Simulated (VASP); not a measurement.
Input:

```
CELL_PARAMETERS angstrom
      3.27059     0.00000     0.00000
     -1.63530     2.83242     0.00000
      0.00000     0.00000     4.76585
ATOMIC_POSITIONS crystal
  Zr 0.00000 0.00000 0.00000
  O  0.33333 0.66667 0.20027
  O  0.66667 0.33333 0.79973
```

Level of theory: r2SCAN meta-GGA, VASP's PBE PAW potentials (set 64) (plane waves; VASP). Run with 520 eV cut-off, 9×9×5 Γ-centred mesh, tetrahedra with Blöchl corrections, potentials Zr_sv O.

The cores are frozen, which limits the accuracy of field gradients.

Question: Give the principal components of the electric field gradient (V/Å²) and the asymmetry η at each nucleus.

Answer: 
| atom | Vxx | Vyy | Vzz | η |
|---|---|---|---|---|
| Zr1 | -73.9 | -73.9 | 147.8 | 0.00 |
| O2 | -0.9 | -0.9 | 1.8 | 0.01 |
| O3 | -0.9 | -0.9 | 1.8 | 0.01 |

Every atom sits on a threefold axis, so η is zero by symmetry; the 0.01 at the O atoms is numerical noise.

The structure was generated: ZrO2 was put into the CdI2 type (P-3m1), which need not be its known phase. It was relaxed first, which changed the volume by +17 %.
